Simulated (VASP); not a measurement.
Method: rev-vdW-DF2, VASP's PBE PAW potentials (set 64) (plane waves; VASP).

Input for VASP

**POSCAR**
```
MgB2
1.0
  1.5686232320  -2.7169346349   0.0000000000
  1.5686232320   2.7169346349   0.0000000000
  0.0000000000   0.0000000000   3.5465356193
Mg B
1 2
Cartesian
  0.0000000000   0.0000000000   3.5465356193
  1.5686232320   0.9056466896   1.7732678097
  1.5686232320  -0.9056466896   1.7732678097
```

### INCAR
```
! general
SYSTEM   = MgB2
PREC     = Accurate
ENCUT    = 520
LREAL    = F
LASPH    = T

! electronic loop
EDIFF    = 1E-7   ! SCF stop (eV)
NELM     = 100   ! most electronic steps
ALGO     = Normal

! smearing
ISMEAR   = 1   ! Methfessel-Paxton
SIGMA    = 0.1   ! width (eV)

! functional
GGA      = MK
LUSE_VDW = T
AGGAC    = 0.0
PARAM1   = 0.1234568
PARAM2   = 0.7114
ZAB_VDW  = -1.8867

! ions
IBRION   = 2   ! conjugate gradients
NSW      = 30
ISIF     = 4   ! ions and shape, fixed volume
EDIFFG   = -0.01

! output
LWAVE    = F
LCHARG   = F
```

### KPOINTS
```
Automatic mesh
0
Gamma
11 11 9
0 0 0
```

POTCAR, in this order: Mg B (PBE.64 set). Program: vasp_std.

Output

File OUTCAR:
```
 ion  position               nearest neighbor table
   1  0.000  0.000  0.000-   2 2.53   3 2.53   2 2.53   3 2.53   3 2.53   3 2.53   2 2.53   2 2.53
                             3 2.53   3 2.53   2 2.53   2 2.53
   2  0.333  0.667  0.500-   3 1.81   3 1.81   3 1.81   1 2.53   1 2.53   1 2.53   1 2.53   1 2.53
                             1 2.53
   3  0.667  0.333  0.500-   2 1.81   2 1.81   2 1.81   1 2.53   1 2.53   1 2.53   1 2.53   1 2.53
                             1 2.53
  LATTYP: Found a hexagonal cell.
 ALAT       =     3.1372460302
 C/A-ratio  =     1.1304614254
 Subroutine PRICEL returns:
 Original cell was already a primitive cell.
 Subroutine GETGRP returns: Found 24 space group operations
The static configuration has the point symmetry D_6h.
The dynamic configuration has the point symmetry D_6h.
 Subroutine INISYM returns: Found 24 space group operations
 Subroutine IBZKPT returns following result:
 Found     80 irreducible k-points:

 Following reciprocal coordinates:
            Coordinates               Weight
  0.000000  0.000000  0.000000      1.000000
  0.090909  0.000000  0.000000      6.000000
  0.181818 -0.000000  0.000000      6.000000
  0.272727 -0.000000  0.000000      6.000000
  0.363636  0.000000  0.000000      6.000000
  0.454545 -0.000000  0.000000      6.000000
  0.090909  0.090909  0.000000      6.000000
  0.181818  0.090909  0.000000     12.000000
  0.272727  0.090909  0.000000     12.000000
  0.363636  0.090909  0.000000     12.000000
  0.454545  0.090909  0.000000      6.000000
  0.181818  0.181818  0.000000      6.000000
  0.272727  0.181818  0.000000     12.000000
  0.363636  0.181818  0.000000     12.000000
  0.272727  0.272727  0.000000      6.000000
  0.363636  0.272727  0.000000      6.000000
  0.000000  0.000000  0.111111      2.000000
  0.090909  0.000000  0.111111     12.000000
  0.181818 -0.000000  0.111111     12.000000
...
```

### OSZICAR
```
       N       E                     dE             d eps       ncg     rms          rms(c)
DAV:   1     0.786683782590E+01    0.78668E+01   -0.38672E+03  1328   0.836E+02
DAV:   2    -0.142969381362E+02   -0.22164E+02   -0.21546E+02  1856   0.110E+02
DAV:   3    -0.145815569817E+02   -0.28462E+00   -0.28462E+00  1664   0.153E+01
DAV:   4    -0.145820198215E+02   -0.46284E-03   -0.46278E-03  1968   0.574E-01
DAV:   5    -0.145820201022E+02   -0.28070E-06   -0.28038E-06  1672   0.104E-02    0.499E+00
DAV:   6    -0.132702294584E+02    0.13118E+01   -0.22438E+00  1376   0.806E+00    0.244E+00
DAV:   7    -0.130481217745E+02    0.22211E+00   -0.13051E+00  1560   0.604E+00    0.763E-01
DAV:   8    -0.130466773816E+02    0.14444E-02   -0.16559E-01  1448   0.245E+00    0.502E-01
DAV:   9    -0.130371498354E+02    0.95275E-02   -0.33021E-02  1448   0.102E+00    0.565E-02
DAV:  10    -0.130371869501E+02   -0.37115E-04   -0.80657E-04  1832   0.218E-01    0.304E-02
DAV:  11    -0.130371776834E+02    0.92668E-05   -0.13857E-04  1376   0.700E-02    0.808E-03
DAV:  12    -0.130371738056E+02    0.38777E-05   -0.13724E-05  1504   0.220E-02    0.994E-04
DAV:  13    -0.130371738095E+02   -0.39281E-08   -0.49921E-07  1808   0.500E-03
   1 F= -.13037174E+02 E0= -.13036808E+02  d E =-.130372E+02
       N       E                     dE             d eps       ncg     rms          rms(c)
DAV:   1    -0.130537658149E+02   -0.16592E-01   -0.23274E-01  1800   0.372E+00    0.299E-01
DAV:   2    -0.130485331368E+02    0.52327E-02   -0.12307E-02  1720   0.683E-01    0.104E-01
DAV:   3    -0.130479391844E+02    0.59395E-03   -0.21189E-03  1672   0.254E-01    0.302E-02
DAV:   4    -0.130479148711E+02    0.24313E-04   -0.10216E-04  1760   0.789E-02    0.437E-03
DAV:   5    -0.130479138697E+02    0.10013E-05   -0.35578E-06  1584   0.131E-02    0.118E-03
DAV:   6    -0.130479139412E+02   -0.71444E-07   -0.14346E-07  1472   0.330E-03
   2 F= -.13047914E+02 E0= -.13047915E+02  d E =-.107401E-01
       N       E                     dE             d eps       ncg     rms          rms(c)
DAV:   1    -0.130492585183E+02   -0.13446E-02   -0.22431E-02  1768   0.116E+00    0.951E-02
DAV:   2    -0.130487581561E+02    0.50036E-03   -0.11487E-03  1752   0.209E-01    0.400E-02
DAV:   3    -0.130486816718E+02    0.76484E-04   -0.31005E-04  1600   0.944E-02    0.106E-02
DAV:   4    -0.130486794203E+02    0.22516E-05   -0.12245E-05  1600   0.274E-02    0.164E-03
DAV:   5    -0.130486793036E+02    0.11662E-06   -0.50087E-07  1592   0.443E-03    0.514E-04
DAV:   6    -0.130486792998E+02    0.38281E-08   -0.25685E-08   960   0.127E-03
   3 F= -.13048679E+02 E0= -.13048755E+02  d E =-.115055E-01
```

OUTCAR:
```
------------------------ aborting loop because EDIFF is reached ----------------------------------------
  FORCE on cell =-STRESS in cart. coord.  units (eV):
  Direction    XX          YY          ZZ          XY          YZ          ZX
  --------------------------------------------------------------------------------------
  Total       -1.4022915     -1.4022910     -1.3954343      0.0000000     -0.0000000      0.0000000
  in kB      -74.3218866    -74.3218615    -73.9584511      0.0000000     -0.0000000      0.0000000
  external PRESSURE =     -74.2007330 kB  Pullay stress =       0.0000000 kB
  volume of cell :       30.23
      direct lattice vectors                 reciprocal lattice vectors
     1.555473053 -2.694157903 -0.000000000     0.321445620 -0.185586747  0.000000000
     1.555473053  2.694157903 -0.000000000     0.321445620  0.185586747  0.000000000
    -0.000000000  0.000000000  3.606754823     0.000000000 -0.000000000  0.277257548
 POSITION                                       TOTAL-FORCE (eV/Angst)
 -----------------------------------------------------------------------------------
     -0.00000      0.00000      3.60675         0.000000      0.000000      0.000000
      1.55547      0.89805      1.80338         0.000000      0.000000      0.000000
      1.55547     -0.89805      1.80338        -0.000000     -0.000000      0.000000
 -----------------------------------------------------------------------------------
    total drift:                                0.000000     -0.000000      0.000000
  FREE ENERGIE OF THE ION-ELECTRON SYSTEM (eV)
  ---------------------------------------------------
  free  energy   TOTEN  =       -13.0486792998 eV

  energy  without entropy=      -13.0489061764  energy(sigma->0) =      -13.04875493

 reached required accuracy - stopping structural energy minimisation
```
(Selected blocks of OUTCAR.)

CONTCAR:
```
MgB2
   1.00000000000000
     1.5554730531379390   -2.6941579028593226   -0.0000000000000000
     1.5554730531379390    2.6941579028593226   -0.0000000000000000
    -0.0000000000000000    0.0000000000000000    3.6067548232647164
  Mg              B
     1     2
Direct
     0.0000000000000000    0.0000000000000000    1.0000000000000000
     0.3333330000000032    0.6666669999999968    0.5000000000000000
     0.6666669999999968    0.3333330000000032    0.5000000000000000
```

**OUTCAR**
```
 val. band max:        4.7712570519   @ k =   0.3636   0.1818   0.3333

 cond. band min:       4.8415042904   @ k =   0.3636   0.0909   0.4444


 Fermi energy:         4.8390644037

 k-point     1 :       0.0000    0.0000    0.0000
  band No.  band energies     occupation
      1      -7.1959      2.00000
      2       1.9589      2.00000
      3       5.3106     -0.00000
      4       5.3106     -0.00000
      5       6.2845     -0.00000
      6      11.2386      0.00000
      7      11.2387      0.00000
      8      12.8679      0.00000

 k-point     2 :       0.0909    0.0000    0.0000
  band No.  band energies     occupation
      1      -7.0552      2.00000
      2       2.0977      2.00000
      3       4.6140      2.00657
      4       4.9912     -0.05334
      5       6.4187     -0.00000
      6      11.1032      0.00000
      7      11.8392      0.00000
      8      13.1845      0.00000

 k-point     3 :       0.1818   -0.0000    0.0000
  band No.  band energies     occupation
      1      -6.6351      2.00000
      2       2.5105      2.00000
      3       3.0345      2.00000
      4       4.3147      2.00000
      5       6.8240     -0.00000
      6      10.6115      0.00000
      7      12.8170      0.00000
      8      13.3420      0.00000

 k-point     4 :       0.2727   -0.0000    0.0000
  band No.  band energies     occupation
      1      -5.9419      2.00000
      2       1.2032      2.00000
      3       3.1819      2.00000
      4       3.6438      2.00000
      5       7.4706      0.00000
      6      10.0649      0.00000
      7      11.1217      0.00000
      8      13.7908      0.00000

 k-point     5 :       0.3636    0.0000    0.0000
  band No.  band energies     occupation
      1      -4.9886      2.00000
      2      -0.5915      2.00000
      3       3.1462      2.00000
      4       4.0608      2.00000
      5       8.2639      0.00000
      6       9.4081      0.00000
      7       9.7068      0.00000
...
```

The compound is MgB2 in the AlB2 type structure. This cell is one point of a volume scan, at 1.06 of the reference volume. Symmetry was kept, so distortions that lower it aren't found.
